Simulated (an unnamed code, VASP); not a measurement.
## NbTeS (1T-NbSTe, 1 layer): VASP beside the unnamed code

Aim: how closely do two programs agree when they are given the same cell, functional and k mesh? Of the first pair: The structure shown is the start of the unnamed-code relaxation below; VASP solves that cell, so the two are compared at the walk's first step.

Method: plane waves, with VASP 6.6.1 beside it; PBE, in the unnamed code.

**1. The structure**

The cell holds 3 atoms: 1 Te, 1 Nb and 1 S. Its edges and angles: a = 3.724 Å, b = 3.724 Å, c = 20.274 Å, α = 90.0°, β = 90.0°, γ = 120.0°. Vacuum lies along c.

**2. The unnamed code: relaxation, PBE**

The unnamed code runs on its default PAW (the set named soft_2) files.

The two programs are compared at the cell with which this relaxation starts, whose forces are those of its first step.

input.yaml

```yaml
crystal:
  lattice:
    - [3.723864, 0.0, 0.0]
    - [-1.861932, 3.2249608242, 0.0]
    - [0.0, 0.0, 20.2739510831]
  atoms:
    - { symbol: Te, position: [0.6666666667, 0.3333333333, 0.4192572018] }
    - { symbol: Nb, position: [0.0, 0.0, 0.5134782304] }
    - { symbol: S, position: [0.3333333333, 0.6666666667, 0.5807427982] }
kpoints:
  mp_grid: { grid: [12, 12, 1] }
hamiltonian:
  xc: pbe
scf:
  occupations: { method: fermi_dirac, width: 0.05 }
  convergence: { dr2_threshold: 1.0e-08 }
efield:
  axis: 3
  dipole_correction: true
  ramp_position: 0.97
  ramp_width: 0.04
relax:
  f_tol: 0.01
  cell: { fix: [c, alpha, beta] }
output:
  write_potential: true
  write_density: true
  volumetric_format: npy
```

Started as:

```sh
$ dft run input.yaml --threads 4 --pin off --max-ram 8192MiB --backend cpu --events-out ev --progress --plain --runs-dir out
```

Numbers of over 12 decimals in the logs are rounded to 6 here.

Output:

```text
Warning: relax.cell: scf.convergence.dr2_threshold = 1e-8 eV is looser than the 3e-10 eV advised for a relaxation that steers and ends on the stress (1e-10 eV for each atom of the cell: 3). What an SCF threshold leaves in a stress goes as its square root, and in the free energy as the threshold itself, and one threshold admits the most on a small cell: [figures from the program's tests cut] Set scf.convergence.dr2_threshold to 3e-10 eV or tighter. The threshold is an SCF's pass mark: one that does not reach it within its budget of iterations ends unconverged, or closes short of it on a stop that the run arms, and scf.convergence.dr2_threshold's page says what that costs each kind of run
Engine: dft, aarch64-unknown-linux-gnu
Pseudopotentials: kind: paw
Pseudopotential: Te, paw, valence charge 16, recommended cutoff 420 eV (normal), Te.paw
Pseudopotential: Nb, paw, valence charge 13, recommended cutoff 420 eV (normal), Nb.paw
Pseudopotential: S, paw, valence charge 6, recommended cutoff 420 eV (normal), S.paw
Functional definition: PBE
  parameter kappa = 0.804
  parameter beta = 0.066725
  exchange = pbe_x(kappa = kappa, mu = beta*pi^2/3)
  correlation = pbe_c(beta = beta)
Crystal: 3 atoms, lattice volume = 243.476 Å³
Basis set: ecut = 420 eV, 4771 PW (Γ), exchange–correlation on 50×50×288 points (8 copies of the dense FFT grid, shifted against one another)
Bands: 22, of which v1, the nominal top of the filled ones, is band 18 counted from 1 (17 counted from 0)
Symmetry: 6 space group operations
Space group: P3m1 (ITA 156), of the structure as read, at distance tolerance 6.2e-5 Å
k-points: 19 of 144 (time reversal used)
Non-local potential: Te, projectors of the file, l = 0: 2, l = 1: 2, l = 2: 2, l = 3: 2
Non-local potential: Nb, projectors of the file, l = 0: 3, l = 1: 2, l = 2: 2, l = 3: 1
Non-local potential: S, projectors of the file, l = 0: 2, l = 1: 2, l = 2: 2
PAW form: soft (Blöchl's): semilocal exchange-correlation on the pseudo side does not see the compensation charge
PAW one-centre angular grid: Te, 590 points (default); XC on 64 Gauss nodes
PAW one-centre angular grid: Nb, 590 points (default); XC on 64 Gauss nodes
PAW one-centre angular grid: S, 110 points (default); XC on 64 Gauss nodes
Initial density: superposition of atomic densities (neutral atoms: chi_scale 0, normalization atom), corrected by the library's trained network
Initial wavefunctions: pseudopotential atomic-orbital guess
Functional: x = pbe(κ = 0.804, μ = 0.219515), c = pbe(β = 0.066725)
SCF iter   1: F=—  HF=-12436.239967 eV  |F-HF|=—  |Δ(HF+E_count)|=         —  Δρ=2.42e-3  dr2=7.18e-2  ethr=1.77e-3  p=-0.075 e·Å  D=-5.58e-2 V/Å  ΔV_dip=1.13 eV  dr2_dipole=1.84e-2  V_vac-E_F(+/−)=5.48/4.35 eV  ⟨swp⟩=9.1  Hψ=2395  notcnv=0
efield: sawtooth ramp at fractional position 0.9700 (set: `efield.ramp_position`, or a place that a band, a saddle search or an elastic batch's reference lends), width 0.0400; the density the first Hamiltonian is built on has a dipole p = -0.075 e·Å; the dipole correction subtracts the counter field D = -5.58e-2 V/Å, which shifts the + side's vacuum level by +1.13 eV against the − side's; the planar-averaged density in the ramp window peaks in size at 9.2e-6 e/Å³
preconditioner: auto → LDOS  [metal: Δε(μ)=0.062 eV  Ē_g=6.848 eV  σ=0.050 eV  W_gap=0.30  n_scr=30 (ndim 8)  ℏωp=9.8 eV  f_vac=0.658  D(μ)=3.27/eV (n_scr^D=10)  β→1.0]
SCF iter   2: F=—  HF=-12436.235603 eV  |F-HF|=—  |Δ(HF+E_count)|=   4.36e-3  Δρ=1.19e-3  dr2=6.95e-3  ethr=2.05e-4  p=-0.056 e·Å  D=-4.14e-2 V/Å  ΔV_dip=0.84 eV  dr2_dipole=9.50e-8  V_vac-E_F(+/−)=5.36/4.52 eV  ⟨swp⟩=2.9  Hψ=755  notcnv=0
SCF iter   3: F=—  HF=-12436.234963 eV  |F-HF|=—  |Δ(HF+E_count)|=   6.40e-4  Δρ=6.60e-4  dr2=2.48e-3  ethr=1.99e-5  p=-0.056 e·Å  D=-4.17e-2 V/Å  ΔV_dip=0.85 eV  dr2_dipole=4.20e-4  V_vac-E_F(+/−)=5.31/4.46 eV  ⟨swp⟩=2.0  Hψ=805  notcnv=0
SCF iter   4: F=—  HF=-12436.234547 eV  |F-HF|=—  |Δ(HF+E_count)|=   4.16e-4  Δρ=1.97e-4  dr2=1.71e-4  ethr=7.08e-6  p=-0.054 e·Å  D=-4.01e-2 V/Å  ΔV_dip=0.81 eV  dr2_dipole=1.51e-6  V_vac-E_F(+/−)=5.30/4.49 eV  ⟨swp⟩=2.0  Hψ=731  notcnv=0
SCF iter   5: F=—  HF=-12436.234535 eV  |F-HF|=—  |Δ(HF+E_count)|=   1.18e-5  Δρ=5.36e-5  dr2=8.03e-6  ethr=4.87e-7  p=-0.054 e·Å  D=-4.00e-2 V/Å  ΔV_dip=0.81 eV  dr2_dipole=2.37e-8  V_vac-E_F(+/−)=5.30/4.49 eV  ⟨swp⟩=2.0  Hψ=734  notcnv=0
SCF iter   6: F=—  HF=-12436.234576 eV  |F-HF|=—  |Δ(HF+E_count)|=   4.10e-5  Δρ=1.57e-5  dr2=7.50e-7  ethr=2.29e-8  p=-0.054 e·Å  D=-4.00e-2 V/Å  ΔV_dip=0.81 eV  dr2_dipole=1.20e-8  V_vac-E_F(+/−)=5.30/4.49 eV  ⟨swp⟩=2.0  Hψ=703  notcnv=0
[...]
SCF iter   6: F=-12436.412216 eV  HF=-12436.412216 eV  |F-HF|=1.40e-8  |Δ(HF+E_count)|=   8.21e-9  Δρ=7.53e-7  dr2=1.47e-9  ethr=2.86e-11  p=-0.052 e·Å  D=-4.26e-2 V/Å  ΔV_dip=0.86 eV  dr2_dipole=3.54e-11  V_vac-E_F(+/−)=5.19/4.33 eV  ⟨swp⟩=9.9  Hψ=2826  notcnv=0
SCF 5 converged in 6 iterations: F = -12436.412216 eV  dr2 = 1.47e-9
relax step   5: F+E_penalty+E_count = -12436.41221649 eV  Δ(F+E_penalty+E_count) = -2.422e-4 eV  max|allowed force component| = 1.863e-2 eV/Å  Δτ_max = 0.0048 Å  P = -0.005 GPa  Ω = 219.542 Å³  energy of the carried Pulay correction = +9.020e-4 eV  fix = [c, alpha, beta]  reactions: c -0.006 GPa  (6 SCF iters, accepted)
[...]
relax step   6: F+E_penalty+E_count = -12436.41223129 eV  Δ(F+E_penalty+E_count) = -1.480e-5 eV  max|allowed force component| = 7.950e-4 eV/Å  Δτ_max = 0.0009 Å  P = +0.002 GPa  Ω = 219.483 Å³  energy of the carried Pulay correction = +9.044e-4 eV  fix = [c, alpha, beta]  reactions: c +0.002 GPa  (5 SCF iters, accepted)
[...]
relax step   7: F+E_penalty+E_count = -12436.41138705 eV  Δ(F+E_penalty+E_count) = +8.442e-4 eV  max|allowed force component| = 1.135e-3 eV/Å  Δτ_max = 0.0000 Å  P = +0.001 GPa  Ω = 219.483 Å³  fix = [c, alpha, beta]  reactions: c +0.002 GPa  stress off target by 1.10e-3 GPa on what of the cell is left free  SCF on the basis re-selected at this cell (its energy is not comparable with the rows above)  (4 SCF iters)
basis re-selected at this cell: Δ(F+E_penalty+E_count) = +8.442e-4 eV, ΔP = -0.001 GPa vs the last step (what re-selecting the basis moved, of the pressure what is left beyond the Pulay correction that the steps carried, after the strain that the cell walked since its last selection, with what the two solves' SCF thresholds leave and, on support functions, any second-order correction that the steps lacked; it is no measure of the basis error at this ecutwfc). The dense FFT grid was sized anew with the basis: this SCF ran on 24×24×144 points, the steps before it on 25×25×144, so part of this shift can come from that change (see relax.cell in the input reference). [rest of the remark cut]
SCF converged after 4 iterations
Free energy (F): -12436.411387 eV
Harris-Foulkes:  -12436.411387 eV  (|F-HF|=1.26e-9)
Internal energy: -12436.387590 eV  (E = F + TS)
E sigma→0 (E₀):  -12436.399489 eV
Entropy (-TS):   -0.023797 eV (-7.932 meV/atom)
Fermi energy:    0.233427 eV
Dipole field:    D = -0.042702 V/Å  (p = -0.051795 e·Å, saw-weighted, corrected)
Work function:   Φ+ = 5.1963 eV   Φ− = 4.3305 eV
Levels:          The Fermi level and band energies are counted from a zero that moves with the ramp; work functions are not
--- Per-component energies (eV) ---
  E_band       = -750.894203
  E_kinetic    = 680.226712
  E_local      = -22219.713770  (includes V_loc(G=0)·N_el)
  E_nonlocal   = -162.490171
  E_hartree    = 10923.722338
  E_xc         = -396.474261
  E_vxc        = -403.893908  (∫ρ·V_xc dr)
  E_paw        = -8335.951691  (= ΣΔE_a)
  E_vpaw       = -492.206852  (= ΣTr[D̂ρ^β])
  E_aug_tail   = -0.000168  (compensation charges beyond the density's cutoff)
  E_efield     = 0.001106  (sawtooth field / dipole correction)
  E_vefield    = -0.260044  (∫n·V_field dr)
  E_ewald      = 7074.292316
  E_smearing   = -0.023797  (= −TS)
  E_closure    = 0.000000  (closes the sum)
  Σ components = -12436.411387   (vs F -12436.411387, Δ=0.00e0)
--- Forces (eV/Å), atoms counted from 1 ---
  atom   1  Te     0.00000000    -0.00000000    -0.00113685
  atom   2  Nb    -0.00000000     0.00000000     0.00083129
  atom   3  S      0.00000000     0.00000000     0.00029965
  max |Σ_I F_I| component: 5.91e-6 eV/Å
--- Stress (GPa, compression-positive) ---
        0.001103      -0.000000       0.000000
       -0.000000       0.001103       0.000000
        0.000000       0.000000       0.001913
  P = ⅓ Tr σ = 0.0014 GPa (0.014 kbar)
--- Band table (eV; the first three rows and the last of 19) ---
  k-point 0: bands = [... 14 lower, -2.4070, 0.1789, 0.1789, 0.6610, 0.9239, 0.9239, 3.8603, 3.9954]
  k-point 1: bands = [... 14 lower, -2.1605, -0.3659, -0.1014, 0.4301, 1.1987, 1.2284, 3.5202, 3.8940]
  k-point 2: bands = [... 14 lower, -1.9673, -1.4503, -0.4773, 0.2314, 1.3447, 1.5339, 3.0320, 3.7420]
  k-point 18: bands = [... 14 lower, -2.9856, -2.9120, -2.6287, 1.1117, 1.2644, 1.2940, 3.4135, 4.0774]
--- Relaxed structure (6 steps of the walk, 6 accepted, 1 SCFs on fresh bases) ---
  F+E_penalty+E_count = -12436.41138705 eV   max|allowed force component| = 1.135e-3 eV/Å   (the final SCF, on the basis selected at the relaxed cell)
  cell:  # Å, volume = 219.4826 Å³
    - [3.535620, 0, 0]
    - [-1.767810, 3.061937, 0]
    - [0, 0, 20.2739510831]
  atoms:
    - { symbol: Te, position: [0.666667, 0.333333, 0.417057] }
    - { symbol: Nb, position: [0, 0, 0.513662] }
    - { symbol: S, position: [0.333333, 0.666667, 0.582759] }
```

Run time: 17 s. Hardware: 4 threads of Arm Neoverse V1, shared host; peak memory 0.55 GiB.

The column dr2 measures how far the density is from self-consistency, as an energy; F and HF (Harris–Foulkes) agree once it is small.

**3. VASP: single point, PBE, start cell, pair 1**

The same cell, functional, mesh and smearing now go to VASP, with its own data sets.

Lines of VASP's logs that name or quote its potential files are left out.

INCAR

```
SYSTEM = NbTeS
PREC = Accurate
ENCUT = 400
EDIFF = 1E-06
NELM = 120
ISMEAR = -1
SIGMA = 0.05
LREAL = .FALSE.
ALGO = Normal
GGA = PE
NBANDS = 18
LASPH = .TRUE.
LORBIT = 11
LWAVE = .FALSE.
LCHARG = .FALSE.
ISIF = 2
LDIPOL = .TRUE.
IDIPOL = 3
DIPOL = 0.5 0.5 0.505
LVHAR = .TRUE.
GGA_COMPAT = .FALSE.
NELMDL = -8
```

POSCAR

```
NbTeS
1.0
    3.7238640000      0.0000000000      0.0000000000
   -1.8619320000      3.2249610000      0.0000000000
    0.0000000000      0.0000000000     20.2739510000
Te Nb S
1 1 1
Direct
    0.6666666667      0.3333333333      0.4192572035
    0.0000000000      0.0000000000      0.5134782559
    0.3333333333      0.6666666667      0.5807427965
```

KPOINTS

```
Automatic mesh
0
Gamma
12 12 1
0 0 0
```

Potentials, in the order of the species: Te, Nb_sv and S (PBE family, release 64).

Started as:

```sh
$ mpirun -np 1 vasp_std
```

Output:

```text
[banner, memory and clock lines left out]
running    1 mpi-ranks, on    1 nodes
 distrk:  each k-point on    1 cores,    1 groups
 distr:  one band on    1 cores,    1 groups

 POSCAR found type information on POSCAR TeNbS
 POSCAR found :  3 types and       3 ions
 LDA part: xc-table for (Slater+PW92), standard interpolation
 POSCAR, INCAR and KPOINTS ok, starting setup
 FFT: planning ... GRIDC
 FFT: planning ... GRID_SOFT
 FFT: planning ... GRID
 WAVECAR not read
 entering main loop
       N       E                     dE             d eps       ncg     rms          rms(c)
DAV:   1     0.123933848236E+03    0.12393E+03   -0.10289E+04   956   0.856E+02
DAV:   2    -0.565402553764E+01   -0.12959E+03   -0.12769E+03   934   0.231E+02
DAV:   3    -0.206803461501E+02   -0.15026E+02   -0.14923E+02  1352   0.640E+01
DAV:   4    -0.210266114339E+02   -0.34627E+00   -0.34357E+00   968   0.103E+01
DAV:   5    -0.210442300261E+02   -0.17619E-01   -0.17572E-01  1184   0.222E+00
DAV:   6    -0.210445319990E+02   -0.30197E-03   -0.30167E-03   974   0.331E-01
DAV:   7    -0.210445485239E+02   -0.16525E-04   -0.16516E-04  1216   0.666E-02
DAV:   8    -0.210445488215E+02   -0.29758E-06   -0.29755E-06   870   0.947E-03    0.964E+00
DAV:   9    -0.197561101926E+02    0.12884E+01   -0.12960E+01  1058   0.197E+01    0.707E+00
DAV:  10    -0.194584382949E+02    0.29767E+00   -0.35990E+00   948   0.942E+00    0.330E+00
DAV:  11    -0.194181341210E+02    0.40304E-01   -0.56869E-01   944   0.429E+00    0.151E+00
DAV:  12    -0.194085402475E+02    0.95939E-02   -0.71560E-02   840   0.149E+00    0.467E-01
DAV:  13    -0.194073670369E+02    0.11732E-02   -0.58585E-03   986   0.534E-01    0.465E-01
DAV:  14    -0.194069553201E+02    0.41172E-03   -0.12182E-03  1024   0.219E-01    0.271E-01
[...]
DAV:  20    -0.194065870579E+02   -0.31856E-04   -0.41300E-06   866   0.966E-03    0.312E-03
DAV:  21    -0.194066301443E+02   -0.43086E-04   -0.24205E-06   776   0.609E-03    0.339E-03
DAV:  22    -0.194066390766E+02   -0.89323E-05   -0.32615E-07   706   0.254E-03    0.124E-03
DAV:  23    -0.194066463210E+02   -0.72444E-05   -0.60726E-07   712   0.253E-03    0.104E-03
DAV:  24    -0.194066505464E+02   -0.42254E-05   -0.16261E-07   640   0.144E-03    0.479E-04
DAV:  25    -0.194066555746E+02   -0.50282E-05   -0.16037E-07   592   0.128E-03    0.272E-04
DAV:  26    -0.194066577707E+02   -0.21962E-05   -0.59693E-08   578   0.885E-04    0.218E-04
DAV:  27    -0.194066586934E+02   -0.92267E-06   -0.33266E-08   572   0.645E-04
   1 F= -.19406659E+02 E0= -.19393812E+02  d E =-.256924E-01
```

[end of part 1 of 2]

[Lines on the potential files, build, host, timing and source positions are cut from VASP's logs without a mark.]

[Logs are printed without paths, hosts, clocks, repeated set-up lines and the standing remarks that a program may print on its own settings, such as how far it seeks lower states.]

[Hosts, paths, dates, database ids (printed as entryN), source tags and the programs' standing remarks are cut or masked in the printed files.]

[VASP runs that did not converge can be left out without a line of their own.]
